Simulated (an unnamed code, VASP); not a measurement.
# SiTe2: VASP beside the unnamed code, part 2 of 2

Aim: how closely do two programs agree when they are given the same cell, functional and k mesh? Of the first pair: The structure shown is the start of the unnamed-code relaxation below; VASP solves that cell, so the two are compared at the walk's first step.

VASP 6.6.1 and the unnamed code.

So far. Step 3 (VASP: single point, PBEsol, start cell, pair 1): The run ends at a pressure of -0.29 GPa, with forces up to 0.027 eV/Å.

## Step 7: VASP: single point, PBEsol, relaxed atoms in a fixed cell, pair 2

Level of this step: PBEsol; plane waves and PAW (Si, Te) (VASP).

The same cell, functional, mesh and smearing now go to VASP, with its own data sets.

INCAR reads:

```
SYSTEM = SiTe2
PREC = Accurate
ENCUT = 400
EDIFF = 1E-06
NELM = 120
ISMEAR = 1
SIGMA = 0.2
LREAL = .FALSE.
ALGO = Normal
GGA = PS
NBANDS = 14
LORBIT = 11
LWAVE = .FALSE.
LCHARG = .FALSE.
ISIF = 2
LDIPOL = .TRUE.
IDIPOL = 3
DIPOL = 0.5 0.5 0.329
LVHAR = .TRUE.
LASPH = .TRUE.
GGA_COMPAT = .FALSE.
NELMDL = -8
KPAR = 2
```

POSCAR reads:

```
SiTe2
1.0
    3.8517940671      0.0000000000      0.0000000000
   -1.9258970336      3.2385937012      0.0000000000
    0.0000000000      0.0000000000     30.4240000000
Si Te
1 2
Direct
    0.0000000000      0.0000000000      0.3286878780
    0.3363311460      0.6726622919      0.3813394777
    0.6636688540      0.3273377081      0.2760362783
```

KPOINTS reads:

```
Automatic mesh
0
Gamma
15 15 1
0 0 0
```

The projector-augmented-wave data sets are Si and Te (PBE family, release 64).

Run with:

```bash
> mpirun -np 2 vasp_std
```

Numbers of over 12 decimals in the logs are rounded to 6 here.

Log:

```text
[banner, memory and clock lines left out]
running    2 mpi-ranks, on    1 nodes
[...]
[... a notice as in an earlier step ...]

 LDA part: xc-table for (Slater+PW92), standard interpolation
 POSCAR, INCAR and KPOINTS ok, starting setup
[...]
entering main loop
       N       E                     dE             d eps       ncg     rms          rms(c)
DAV:   1     0.963414317951E+02    0.96341E+02   -0.37782E+03  1792   0.610E+02
DAV:   2    -0.340458779898E+01   -0.99746E+02   -0.93574E+02  3092   0.118E+02
DAV:   3    -0.124771567135E+02   -0.90726E+01   -0.89173E+01  2376   0.448E+01
DAV:   4    -0.127452272717E+02   -0.26807E+00   -0.26690E+00  2494   0.970E+00
[...]
DAV:  23    -0.126453409636E+02   -0.15839E-05   -0.39298E-08  1910   0.547E-04    0.231E-04
DAV:  24    -0.126453423215E+02   -0.13579E-05   -0.14291E-08  1790   0.356E-04    0.187E-04
DAV:  25    -0.126453429394E+02   -0.61788E-06   -0.53970E-09  1748   0.233E-04
   1 F= -.12645343E+02 E0= -.12645209E+02  d E =-.400628E-03
```

OUTCAR, selected parts (step 7):

```text
  Total       -1.0932301     -0.8513733      0.0957915      0.0000000      0.0041351     -0.0000000
  in kB       -4.6151553     -3.5941381      0.4043914      0.0000000      0.0174565     -0.0000000
  external PRESSURE =      -2.6016340 kB  Pullay stress =       0.0000000 kB

 POSITION                                       TOTAL-FORCE (eV/Angst)
 -----------------------------------------------------------------------------------
      0.00000      0.00000     10.00000         0.000000      0.000000      0.000000
      0.00000      2.17848     11.60187        -0.000000      0.001288      0.033623
      1.92590      1.06011      8.39813         0.000000     -0.001288     -0.033623
 -----------------------------------------------------------------------------------
    total drift:                                0.000000      0.000000      0.000018

  FREE ENERGIE OF THE ION-ELECTRON SYSTEM (eV)
  ---------------------------------------------------
  free  energy   TOTEN  =       -12.6453429394 eV

  energy  without entropy=      -12.6449423116  energy(sigma->0) =      -12.64520940

[... 2 parts as in an earlier step ...]

[... 1 further part left out ...]
[key lines of the parts left out:]
E-fermi :  -2.5743
```

The run ends at a pressure of -0.26 GPa, with forces up to 0.034 eV/Å.

## Step 8: Comparison

What differs besides the data sets and the points named for the pairs above, as far as they apply: the data sets hold 36 valence electrons in the unnamed code (on its PAW soft_1 files) and 16 in VASP. Total energies have different zeros and are not compared.

The largest component of a force difference here is 34 meV/Å. Where the cell holds vacuum, a pressure given here is an average over it and none of the material.

## Step 9: unnamed code: relaxation, PBEsol

The two programs are compared at the cell with which this relaxation starts, whose forces are those of its first step.

The structure compared here is the start of the unnamed-code relaxation; VASP solves that cell, so the two are compared at the walk's first step.

input.yaml reads:

```yaml
crystal:
  lattice:
    - [3.7396058904, 0.0, 0.0]
    - [-1.8698029452, 3.3357515123, 0.0]
    - [0.0, 0.0, 30.424]
  atoms:
    - { symbol: Si, position: [0.0, 0.0, 0.328687878] }
    - { symbol: Te, position: [0.332102723, 0.6642054461, 0.3815069891] }
    - { symbol: Te, position: [0.667897277, 0.3357945539, 0.2758687669] }
  periodic: [true, true, false]
kpoints:
  mp_grid: { grid: [15, 15, 1] }
hamiltonian:
  xc: pbesol
  pseudopotentials: { kind: paw, paw: { folder: soft_1 }, xc_functional: pbe }
scf:
  occupations: { method: methfessel_paxton, width: 0.2 }
output:
  forces: true
  stress: true
  eigenvalues: true
relax:
  adjacent_minimum: "off"
  f_tol: 0.001
  max_steps: 60
```

Run with:

```bash
> dft run input.yaml --threads 8 --pin off --max-ram 16384MiB --backend cpu --events-out ev --progress --plain --runs-dir out
```

Log:

```text
[...]
Crystal: 3 atoms, lattice volume = 379.521 Å³
Basis set: ecut = 420 eV, 7433 PW (Γ), exchange–correlation on 50×54×432 points (8 copies of the dense FFT grid, shifted against one another)
Bands: 22, of which v1, the nominal top of the filled ones, is band 18 counted from 1 (17 counted from 0)
Symmetry: 4 space group operations
[...]
--- Relaxed structure (5 steps of the walk, 4 accepted, 0 SCFs on fresh bases) ---
  F+E_penalty+E_count = -14424.54996573 eV   max|allowed force component| = 4.265e-5 eV/Å
  cell:  # Å, volume = 379.5210 Å³
    - [3.7396058904, 0.0, 0.0]
    - [-1.8698029452, 3.3357515123, 0.0]
    - [0.0, 0.0, 30.424]
  atoms:
    - { symbol: Si, position: [0.0, 0.0, 0.328687878] }
    - { symbol: Te, position: [0.331603, 0.663205, 0.381354] }
    - { symbol: Te, position: [0.668397, 0.336795, 0.276022] }
[key lines of the parts left out:]
SCF converged after 4 iterations
Free energy (F): -14424.549966 eV
Fermi energy:    -4.997111 eV
P = ½ c Tr σ = -1.3372 N/m
```

Elapsed: 19 s, on 8 threads of Arm Neoverse V2, shared host; peak memory 1.1 GiB.

## Step 10: VASP: single point, PBEsol, start cell, pair 3

The same cell, functional, mesh and smearing now go to VASP, with its own data sets.

INCAR is that of step 7.

POSCAR reads:

```
SiTe2
1.0
    3.7396058904      0.0000000000      0.0000000000
   -1.8698029452      3.3357515123      0.0000000000
    0.0000000000      0.0000000000     30.4240000000
Si Te
1 2
Direct
    0.0000000000      0.0000000000      0.3286878780
    0.3321027133      0.6642054266      0.3815070011
    0.6678972867      0.3357945734      0.2758687549
```

KPOINTS is that of step 7.

Run with:

```bash
> mpirun -np 2 vasp_std
```

Log:

```text
[... set-up lines as in an earlier step ...]
 entering main loop
       N       E                     dE             d eps       ncg     rms          rms(c)
DAV:   1     0.961331174306E+02    0.96133E+02   -0.37938E+03  1792   0.610E+02
DAV:   2    -0.345948772107E+01   -0.99593E+02   -0.93508E+02  3094   0.117E+02
DAV:   3    -0.124860445539E+02   -0.90266E+01   -0.88886E+01  2478   0.449E+01
DAV:   4    -0.127450971345E+02   -0.25905E+00   -0.25834E+00  2338   0.959E+00
[...]
DAV:  23    -0.126459656141E+02   -0.16808E-05   -0.44298E-08  1886   0.571E-04    0.244E-04
DAV:  24    -0.126459669494E+02   -0.13353E-05   -0.14011E-08  1778   0.361E-04    0.193E-04
DAV:  25    -0.126459676206E+02   -0.67120E-06   -0.62202E-09  1742   0.248E-04
   1 F= -.12645968E+02 E0= -.12646394E+02  d E =0.128045E-02
```

Hardware: 2 MPI ranks of Intel Xeon Platinum 8259CL at 2.50GHz (Skylake/Cascade Lake), shared host.

OUTCAR, selected parts (step 10):

```text
  Total       -0.9273417     -1.1150266     -0.0529718      0.0000000     -0.0375760      0.0000000
  in kB       -3.9148445     -4.7071708     -0.2236245      0.0000000     -0.1586302      0.0000000
  external PRESSURE =      -2.9485466 kB  Pullay stress =       0.0000000 kB

 POSITION                                       TOTAL-FORCE (eV/Angst)
 -----------------------------------------------------------------------------------
      0.00000      0.00000     10.00000         0.000000      0.000000      0.000000
      0.00000      2.21562     11.60697         0.000000     -0.011797     -0.012671
      1.86980      1.12013      8.39303         0.000000      0.011797      0.012671
 -----------------------------------------------------------------------------------
    total drift:                                0.000000     -0.000000      0.000017

  FREE ENERGIE OF THE ION-ELECTRON SYSTEM (eV)
  ---------------------------------------------------
  free  energy   TOTEN  =       -12.6459676206 eV

  energy  without entropy=      -12.6472480745  energy(sigma->0) =      -12.64639444

[... 1 part as in an earlier step ...]

[... 2 further parts left out ...]
[key lines of the parts left out:]
E-fermi :  -2.5703
```

The run ends at a pressure of -0.29 GPa, with forces up to 0.017 eV/Å.

## Step 11: Comparison

What differs besides the data sets and the points named for the pairs above, as far as they apply: the data sets hold 36 valence electrons in the unnamed code (on its PAW soft_1 files) and 16 in VASP. Total energies have different zeros and are not compared.

The largest component of a force difference here is 33 meV/Å. Where the cell holds vacuum, a pressure given here is an average over it and none of the material.

## Step 12: Summary of results

```yaml
r_m_s_force_difference_single_point_pbesol_start_cell_pair_1: 16 meV/Å
r_m_s_force_difference_single_point_pbesol_relaxed_atoms_in_a_fixed_cell_pair_2: 16 meV/Å
r_m_s_force_difference_single_point_pbesol_start_cell_pair_3: 16 meV/Å
```

**Reading.** The r.m.s. force difference is 16 meV/Å (single point, PBEsol, relaxed atoms in a fixed cell, pair 2), beyond the 12 meV/Å picked in this series as the mark of a large difference. The data sets hold unlike numbers of valence electrons (36 in the unnamed code and 16 in VASP), so part of the differences may come from the potentials. For single point, PBEsol, start cell, pair 1, no further run moves any of the tabulated differences by more than a quarter of its size. What causes the difference of the single point, PBEsol, relaxed atoms in a fixed cell, pair 2 pair stays open here. What causes the difference of the single point, PBEsol, start cell, pair 3 pair stays open here. 7 further pairs of this series are not shown here. How closely two codes agree says nothing of how well the functional describes the real material.

[Lines on the potential files, build, host, timing and source positions are cut from VASP's logs without a mark.]

[Logs are printed without paths, hosts, clocks, repeated set-up lines and the standing remarks that a program may print on its own settings, such as how far it seeks lower states.]

[Hosts, paths, dates, database ids (printed as entryN), source tags and the programs' standing remarks are cut or masked in the printed files.]

[VASP runs that did not converge can be left out without a line of their own.]
